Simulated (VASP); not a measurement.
Output of a VASP run:

**OSZICAR**
```
       N       E                     dE             d eps       ncg     rms          rms(c)
DAV:   1     0.571948330478E+02    0.57195E+02   -0.70400E+03   408   0.124E+03
DAV:   2    -0.130236745746E+02   -0.70219E+02   -0.66548E+02   400   0.215E+02
DAV:   3    -0.144217048166E+02   -0.13980E+01   -0.13731E+01   488   0.390E+01
DAV:   4    -0.144353244712E+02   -0.13620E-01   -0.13619E-01   496   0.315E+00
DAV:   5    -0.144355808037E+02   -0.25633E-03   -0.25633E-03   472   0.344E-01    0.172E+01
DAV:   6    -0.123687583105E+02    0.20668E+01   -0.12422E+01   408   0.735E+01    0.805E+00
DAV:   7    -0.119953432927E+02    0.37342E+00   -0.18137E+00   440   0.262E+01    0.416E+00
DAV:   8    -0.119592264269E+02    0.36117E-01   -0.55104E-02   480   0.422E+00    0.222E+00
DAV:   9    -0.119387459572E+02    0.20480E-01   -0.14490E-02   488   0.244E+00    0.866E-01
DAV:  10    -0.119370329686E+02    0.17130E-02   -0.18694E-03   528   0.777E-01    0.337E-01
DAV:  11    -0.119371670990E+02   -0.13413E-03   -0.35078E-04   472   0.380E-01    0.950E-02
DAV:  12    -0.119371277321E+02    0.39367E-04   -0.94827E-05   464   0.176E-01    0.396E-02
DAV:  13    -0.119371294009E+02   -0.16688E-05   -0.24011E-05   456   0.797E-02    0.316E-02
DAV:  14    -0.119371258665E+02    0.35344E-05   -0.16646E-06   304   0.276E-02    0.976E-03
DAV:  15    -0.119371248516E+02    0.10149E-05   -0.38401E-07   240   0.816E-03    0.492E-03
DAV:  16    -0.119371246878E+02    0.16386E-06   -0.19096E-07   240   0.881E-03
   1 F= -.11937125E+02 E0= -.11855156E+02  d E =-.163937E+00  mag=     2.3190
```

**OUTCAR**
```
------------------------ aborting loop because EDIFF is reached ----------------------------------------
  FORCE on cell =-STRESS in cart. coord.  units (eV):
  Direction    XX          YY          ZZ          XY          YZ          ZX
  --------------------------------------------------------------------------------------
  Total        2.9022623      2.9022634      0.9825485      0.0000000      0.0000000      0.0000000
  in kB      232.8022174    232.8023073     78.8141991      0.0000000      0.0000000      0.0000000
  external PRESSURE =     181.4729079 kB  Pullay stress =       0.0000000 kB
  volume of cell :       19.97
      direct lattice vectors                 reciprocal lattice vectors
     2.402242000  0.000000000  0.000000000     0.416277794  0.240338050  0.000000000
    -1.201121000  2.080403000  0.000000000     0.000000000  0.480676100  0.000000000
     0.000000000  0.000000000  3.996648000     0.000000000  0.000000000  0.250209676
 POSITION                                       TOTAL-FORCE (eV/Angst)
 -----------------------------------------------------------------------------------
     -0.00000      1.38694      0.99916        -0.000000     -0.000000      0.000000
      1.20112      0.69347      2.99749         0.000000      0.000000      0.000000
 -----------------------------------------------------------------------------------
    total drift:                                0.000011      0.000021     -0.000007
  FREE ENERGIE OF THE ION-ELECTRON SYSTEM (eV)
  ---------------------------------------------------
  free  energy   TOTEN  =       -11.9371246878 eV

  energy  without entropy=      -11.7731881520  energy(sigma->0) =      -11.85515642

 total charge

# of ion       s       p       d       tot
------------------------------------------
    1        0.562   0.657   8.233   9.452
    2        0.562   0.657   8.233   9.452
--------------------------------------------------
tot          1.125   1.314  16.466  18.905

 magnetization (x)

# of ion       s       p       d       tot
------------------------------------------
    1        0.018   0.010   1.115   1.143
    2        0.018   0.010   1.115   1.143
--------------------------------------------------
tot          0.037   0.020   2.231   2.287
```
(Selected blocks of OUTCAR.)

POSCAR:
```
Ni
1
    2.4022420000     0.0000000000     0.0000000000
   -1.2011210000     2.0804030000     0.0000000000
    0.0000000000     0.0000000000     3.9966480000
Ni
2
Direct
  0.3333330000   0.6666670000   0.2500000000
  0.6666670000   0.3333330000   0.7500000000
```

Task: Reconstruct the remaining input files.

Result: Several could match; the one computed here: the input of the run itself, PBEsol GGA, plane waves, VASP's PBE PAW potentials (set 64).

KPOINTS:
```
Automatic mesh
0
Gamma
3 3 2
0 0 0
```

### INCAR
```
ISIF = 2   # forces and stress, cell fixed
LASPH = .True.   # aspherical one-centre terms
SYSTEM = Ni
ENCUT = 300
LMAXMIX = 4   # l cut-off of mixed one-centre charges
LWAVE = .False.
EDIFF = 1E-6   # SCF stop (eV)
ISMEAR = -1
LORBIT = 11   # lm-projected
ISPIN = 2
GGA = PS
ALGO = Normal
SIGMA = 0.1   # width (eV)
LCHARG = .False.
PREC = Accurate
LREAL = .False.   # projection in real space or not
NELM = 100
```

POTCAR, in this order: Ni (PBE.64 set). Program: vasp_std. The INCAR's line for the spin-polarised start is left out here.

At this cut-off the stress carries a Pulay error, which pulls relaxed volumes low.  The run has a spin-polarised start.

The structure comes from a computed database's Ni entry (P6_3/mmc); how it stands against other phases isn't given here. The cell was scaled to a compressed volume and not relaxed, which adds to the pressure. The k-mesh is coarse (spacing up to 1.01 per Å, 2π included), so the numbers aren't converged in it; the magnetic moment comes out far too high for nickel. The run is one of a series of settings (KPOINTS 3×3×2 Γ-centred mesh against the base run), some of them coarse on purpose.
